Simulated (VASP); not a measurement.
# GePd (Pm-3m) in VASP: further runs

GePd is run at these levels: PBE; tasks: single point.

Everything below comes from runs of VASP 6.6.1. Logs are shortened: lines on timing, memory, paths and dates and some standing lists are left out, and cuts for length are marked.

## 1. The cell of the first run

The structure is cubic, space group Pm-3m (No. 221). The conventional cell has a = 3.172 Å, b = 3.172 Å, c = 3.172 Å, α = 90.00°, β = 90.00°, γ = 90.00°. Within 3.6 Å of Ge (site symmetry m-3m) lie 8 Pd at 2.75 Å and 6 Ge at 3.17 Å. Pd (site symmetry m-3m) has 8 Ge at 2.75 Å and 6 Pd at 3.17 Å within 3.6 Å.

## 2. Single point, PBE

Contents of INCAR:

```
SYSTEM = GePd
PREC = Accurate
ENCUT = 500
EDIFF = 1E-6
ISMEAR = 0
SIGMA = 0.015
LREAL = .FALSE.
LASPH = .TRUE.
NELM = 120
ALGO = Normal
ISIF = 2
LWAVE = .FALSE.
LCHARG = .FALSE.
GGA = PE
NBANDS = 19
GGA_COMPAT = .FALSE.
```

Contents of KPOINTS:

```
regular mesh
0
G
  8 8 8
  0 0 0
```

Contents of POSCAR:

```
GePd
1.0
    3.1716700000      0.0000000000      0.0000000000
    0.0000000000      3.1716700000      0.0000000000
    0.0000000000      0.0000000000      3.1716700000
Ge Pd
1 1
Direct
    0.0000000000      0.0000000000      0.0000000000
    0.5000000000      0.5000000000      0.5000000000
```

Potentials or basis: VASP PAW PBE potentials, release 64 (Ge_d, Pd).

Started as:

```sh
$ cat potpaw_PBE.64/Ge_d/POTCAR potpaw_PBE.64/Pd/POTCAR > POTCAR
$ mpirun -np 1 vasp_std > vasp.out
```

OUTCAR:

```text
SYSTEM = GePd
   PREC = Accurate
   ENCUT = 500
   EDIFF = 1E-6
   ISMEAR = 0
   LREAL = .FALSE.
   LASPH = .TRUE.
   NELM = 120
   ISIF = 2
   GGA = PE

 ion  position               nearest neighbor table
   1  0.000  0.000  0.000-   2 2.75   2 2.75   2 2.75   2 2.75   2 2.75   2 2.75   2 2.75   2 2.75

   2  0.500  0.500  0.500-   1 2.75   1 2.75   1 2.75   1 2.75   1 2.75   1 2.75   1 2.75   1 2.75

  LATTYP: Found a simple cubic cell.
 ALAT       =     3.1716700000

  Lattice vectors:

 A1 = (   3.1716700000,   0.0000000000,   0.0000000000)
 A2 = (   0.0000000000,   3.1716700000,   0.0000000000)
 A3 = (   0.0000000000,   0.0000000000,   3.1716700000)

Analysis of symmetry for initial positions (statically):
=====================================================================
 Subroutine PRICEL returns:
 Original cell was already a primitive cell.

 Routine SETGRP: Setting up the symmetry group for a
 simple cubic supercell.

 Subroutine GETGRP returns: Found 48 space group operations
 (whereof 48 operations were pure point group operations)
 out of a pool of 48 trial point group operations.

The static configuration has the point symmetry O_h .

Analysis of symmetry for dynamics (positions and initial velocities):
=====================================================================
 Subroutine PRICEL returns:
 Original cell was already a primitive cell.

 Routine SETGRP: Setting up the symmetry group for a
 simple cubic supercell.

 Subroutine GETGRP returns: Found 48 space group operations
 (whereof 48 operations were pure point group operations)
 out of a pool of 48 trial point group operations.

The dynamic configuration has the point symmetry O_h .

 Subroutine INISYM returns: Found 48 space group operations
 (whereof 48 operations are pure point group operations),
 and found     1 'primitive' translations

----------------------------------------------------------------------------------------

                                     Primitive cell

  volume of cell :      31.9054

  direct lattice vectors                    reciprocal lattice vectors
     3.171670000  0.000000000  0.000000000     0.315291313  0.000000000  0.000000000
     0.000000000  3.171670000  0.000000000     0.000000000  0.315291313  0.000000000
     0.000000000  0.000000000  3.171670000     0.000000000  0.000000000  0.315291313

  length of vectors
     3.171670000  3.171670000  3.171670000     0.315291313  0.315291313  0.315291313

  position of ions in fractional coordinates (direct lattice)
     0.000000000  0.000000000  0.000000000
     0.500000000  0.500000000  0.500000000

  ion indices of the primitive-cell ions
   primitive index   ion index
                 1           1
                 2           2

----------------------------------------------------------------------------------------

 KPOINTS: regular mesh

Automatic generation of k-mesh.
 Grid dimensions read from file:
 generate k-points for:    8    8    8

 Generating k-lattice:

  Cartesian coordinates                     Fractional coordinates (reciprocal lattice)
     0.039411414  0.000000000  0.000000000     0.125000000  0.000000000  0.000000000
     0.000000000  0.039411414  0.000000000     0.000000000  0.125000000  0.000000000
     0.000000000  0.000000000  0.039411414     0.000000000  0.000000000  0.125000000

  Length of vectors
     0.039411414  0.039411414  0.039411414

  Shift w.r.t. Gamma in fractional coordinates (k-lattice)
     0.000000000  0.000000000  0.000000000

 Subroutine IBZKPT returns following result:
 ===========================================

 Found     35 irreducible k-points:

 Following reciprocal coordinates:
            Coordinates               Weight
  0.000000  0.000000  0.000000      1.000000
  0.125000  0.000000  0.000000      6.000000
  0.250000  0.000000  0.000000      6.000000
  0.375000  0.000000  0.000000      6.000000
  0.500000  0.000000  0.000000      3.000000
  0.125000  0.125000  0.000000     12.000000
[... 16 lines left out ...]
  0.375000  0.375000  0.125000     24.000000
  0.500000  0.375000  0.125000     24.000000
 [... further k-points ...]
   k-points           NKPTS =     35   k-points in BZ     NKDIM =     35   number of bands    NBANDS=     19
   number of dos      NEDOS =    301   number of ions     NIONS =      2
   total plane-waves  NPLWV =  13824
   dimension x,y,z NGX =    24 NGY =   24 NGZ =   24
   dimension x,y,z NGXF=    48 NGYF=   48 NGZF=   48
   ions per type =               1   1
   NGX,Y,Z   is equivalent  to a cutoff of  12.58, 12.58, 12.58 a.u.
   NGXF,Y,Z  is equivalent  to a cutoff of  25.16, 25.16, 25.16 a.u.
 SYSTEM =  GePd
   PREC   = accura    normal or accurate (medium, high low for compatibility)
   ISTART =      0    job   : 0-new  1-cont  2-samecut
   ICHARG =      2    charge: 1-file 2-atom 10-const
   ISPIN  =      1    spin polarized calculation?
   LNONCOLLINEAR =      F non collinear calculations
   LSORBIT =      F    spin-orbit coupling
   LASPH  =      T    aspherical Exc in radial PAW
   ENCUT  =  500.0 eV  36.75 Ry    6.06 a.u.   5.78  5.78  5.78*2*pi/ulx,y,z
   NELM   =    120;   NELMIN=  2; NELMDL= -5     # of ELM steps
   EDIFF  = 0.1E-05   stopping-criterion for ELM
   LREAL  =      F    real-space projection
   EDIFFG = 0.1E-04   stopping-criterion for IOM
   NSW    =      0    number of steps for IOM
   IBRION =     -1    ionic relax: 0-MD 1-quasi-New 2-CG
   NFREE  =      0    steps in history (QN), initial steepest desc. (CG)
   ISIF   =      2    stress and relaxation
   ISYM   =      2    0-nonsym 1-usesym 2-fastsym
   POTIM  = 0.5000    time-step for ionic-motion
   TEBEG  =    0.0;   TEEND  =   0.0 temperature during run
   PSTRESS=    0.0 pullay stress
   NELECT =      24.0000    total number of electrons
   NUPDOWN=      -1.0000    fix difference up-down
   EMIN   =  10.00;   EMAX   =-10.00  energy-range for DOS
   EFERMI =   0.00;   METHOD = LEGACY
   ISMEAR =     0;   SIGMA  =   0.01  broadening in eV -4-tet -1-fermi 0-gaus
   EFERMI_NEDOS =   21; number of points for ismear=-14 and -15
   IALGO  =     38    algorithm
   IMIX   =      4    mixing-type and parameters
     AMIX     =   0.40;   BMIX     =  1.00
     AMIX_MAG =   1.60;   BMIX_MAG =  1.00
  volume/ion in A,a.u.               =      15.95       107.65
  Fermi-wavevector in a.u.,A,eV,Ry     =   1.488872  2.813559 30.160561  2.216739
  Thomas-Fermi vector in A             =   2.601852
   LORBIT       =      0    0 simple, 1 ext, 2 COOP (PROOUT), +10 PAW based schemes
   GGA     = PE    functional components
   LHFCALC =     F    Hartree Fock is set to
   AEXX    =    0.0000 exact exchange contribution
   IVDW    =     0    specifies the selected vdW correction
   LEPSILON=     F    determine dielectric tensor
   LRPA    =     F    only Hartree local field effects (RPA)
 non-spin polarized calculation
 Gauss-broadening in eV      SIGMA  =   0.01
  energy-cutoff  :      500.00
  volume of cell :       31.91
 maximum number of plane-waves:       840
 NGX is ok and might be reduce to    24
   NGX = 11   NGY = 11   NGZ = 11

 number of electron      24.0000005 magnetization

 Free energy of the ion-electron system (eV)
  ---------------------------------------------------
  ext. energy  EPLUGINS =         0.00000000
  ---------------------------------------------------
  free energy    TOTEN  =       -10.23966277 eV

  energy without entropy =      -10.23950478  energy(sigma->0) =      -10.23958378

 E-fermi :   9.0536     XC(G=0): -12.4300

 val. band max:        8.9232094285   @ k =   0.5000   0.3750   0.1250
 cond. band min:       9.0607210600   @ k =   0.2500   0.2500   0.0000
 fundamental gap:      0.1375116315
 Fermi energy:         9.0535670158

 k-point     1 :       0.0000    0.0000    0.0000
  band No.  band energies     occupation
      1     -15.7349      2.00000
      2     -15.7349      2.00000
      3     -15.6836      2.00000
      4     -15.6836      2.00000
      5     -15.6836      2.00000
      6      -2.9836      2.00000
[... 11 lines left out ...]
     18      27.1610      0.00000
     19      27.1610      0.00000

 k-point     2 :       0.1250    0.0000    0.0000
  band No.  band energies     occupation
      1     -15.7343      2.00000
      2     -15.7269      2.00000
      3     -15.6857      2.00000
      4     -15.6857      2.00000
      5     -15.6832      2.00000
      6      -2.7522      2.00000
[... 11 lines left out ...]
     18      25.6089      0.00000
     19      25.6089      0.00000

 k-point     3 :       0.2500    0.0000    0.0000
  band No.  band energies     occupation
      1     -15.7328      2.00000
      2     -15.7077      2.00000
      3     -15.6908      2.00000
      4     -15.6908      2.00000
      5     -15.6822      2.00000
      6      -2.0806      2.00000
[... 11 lines left out ...]
     18      22.7623      0.00000
     19      22.7623      0.00000

 k-point     4 :       0.3750    0.0000    0.0000
  band No.  band energies     occupation
      1     -15.7313      2.00000
      2     -15.6960      2.00000
      3     -15.6960      2.00000
      4     -15.6884      2.00000
      5     -15.6812      2.00000
      6      -1.0795      2.00000
[... 11 lines left out ...]
     18      20.3017      0.00000
     19      21.3453      0.00000

 k-point     5 :       0.5000    0.0000    0.0000
  band No.  band energies     occupation
      1     -15.7307      2.00000
      2     -15.6981      2.00000
      3     -15.6981      2.00000
      4     -15.6809      2.00000
      5     -15.6804      2.00000
      6      -0.3598      2.00000
[... 11 lines left out ...]
     18      19.0388      0.00000
     19      20.3703      0.00000
[... 334 lines left out ...]
      2     -15.7075      2.00000
      3     -15.6996      2.00000
      4     -15.6933      2.00000
      5     -15.6753      2.00000
      6      -0.3286      2.00000
[... 11 lines left out ...]
     18      21.9836      0.00000
     19      24.1474      0.00000

 k-point    22 :       0.5000    0.2500    0.1250
  band No.  band energies     occupation
      1     -15.7107      2.00000
      2     -15.7070      2.00000
      3     -15.7020      2.00000
      4     -15.6933      2.00000
      5     -15.6677      2.00000
      6       0.1385      2.00000
[... 11 lines left out ...]
     18      22.5179      0.00000
     19      24.4834      0.00000

 k-point    23 :       0.3750    0.3750    0.1250
  band No.  band energies     occupation
      1     -15.7157      2.00000
      2     -15.7009      2.00000
      3     -15.7003      2.00000
      4     -15.6995      2.00000
      5     -15.6620      2.00000
      6       0.2048      2.00000
[... 11 lines left out ...]
     18      22.0244      0.00000
     19      25.0636      0.00000

 k-point    24 :       0.5000    0.3750    0.1250
  band No.  band energies     occupation
      1     -15.7190      2.00000
      2     -15.7026      2.00000
      3     -15.7000      2.00000
      4     -15.6992      2.00000
      5     -15.6555      2.00000
      6       0.4746      2.00000
[... 11 lines left out ...]
     18      23.3019      0.00000
     19      23.6313      0.00000

 [... further k-points ...]
[... 5 lines left out ...]
  --------------------------------------------------------------------------------------
  -------------------------------------------------------------------------------------
  Total        0.0920828      0.0920828      0.0920828      0.0000000      0.0000000     -0.0000000
  in kB        4.6240778      4.6240778      4.6240778      0.0000000      0.0000000     -0.0000000
  external PRESSURE =       4.6240778 kB  Pullay stress =       0.0000000 kB

 VOLUME and BASIS-vectors are now :
 -----------------------------------------------------------------------------
  energy-cutoff  :      500.00
  volume of cell :       31.91
      direct lattice vectors                 reciprocal lattice vectors
     3.171670000  0.000000000  0.000000000     0.315291313  0.000000000  0.000000000
     0.000000000  3.171670000  0.000000000     0.000000000  0.315291313  0.000000000
     0.000000000  0.000000000  3.171670000     0.000000000  0.000000000  0.315291313

 POSITION                                       TOTAL-FORCE (eV/Angst)
 -----------------------------------------------------------------------------------
      0.00000      0.00000      0.00000         0.000000      0.000000      0.000000
      1.58584      1.58584      1.58584         0.000000      0.000000      0.000000
 -----------------------------------------------------------------------------------
    total drift:                                0.000000      0.000000     -0.000000

  FREE ENERGIE OF THE ION-ELECTRON SYSTEM (eV)
  ---------------------------------------------------
  free  energy   TOTEN  =       -10.2396627733 eV

  energy  without entropy=      -10.2395047797  energy(sigma->0) =      -10.23958378
```

It took 6.3 s on 1 thread of Intel Xeon 6975P-C (Granite Rapids), shared host; peak memory 0.14 GiB.

Results:

* Free energy: -10.2397 eV
* Pressure: 0.5 GPa
* Band gap on the k mesh: zero (band 12 reaches 12.13 eV, above the bottom of band 13 at 8.16 eV)

## 3. Single point, PBE

Contents of INCAR:

```
PREC = Accurate
ENCUT = 500
EDIFF = 1E-6
ISMEAR = 0
SIGMA = 0.016
LREAL = False
LASPH = True
NELM = 120
ALGO = Normal
ISIF = 2
LWAVE = False
LCHARG = True
GGA = PE
LELF = True
LVHAR = True
NBANDS = 19
GGA_COMPAT = False
```

Contents of KPOINTS:

```
Automatic mesh
0
Gamma
  8 8 8
```

POSCAR is that of step 2.

Potentials or basis: VASP PAW PBE potentials, release 64 (Ge_d, Pd).

Started as:

```sh
$ cat potpaw_PBE.64/Ge_d/POTCAR potpaw_PBE.64/Pd/POTCAR > POTCAR
$ mpirun -np 1 vasp_std > vasp.out
```

Wall time 6.1 s (1 thread of Intel Xeon 6975P-C (Granite Rapids), shared host); peak memory 0.15 GiB.

The run converged. Its results:

```yaml
Free_energy: -10.2397 eV
Pressure: 0.5 GPa
Band_gap_on_the_k_mesh: zero (band 12 reaches 12.13 eV, above the bottom of band 13 at 8.16 eV)
```

Levels at points of the mesh, in eV from the Fermi level:
```tsv
k point	band 10	band 11	band 12	band 13	band 14	band 15
(0.00, 0.00, 0.00)	-2.35	-2.35	2.29	2.29	2.29	6.34
(0.50, 0.00, 0.00)	-3.53	-2.28	-1.13	6.35	6.35	8.08
(0.50, 0.50, 0.00)	-2.98	-2.98	-1.60	-0.48	2.30	5.47
(0.50, 0.50, 0.50)	-1.56	-1.56	3.08	3.08	3.08	3.22
```
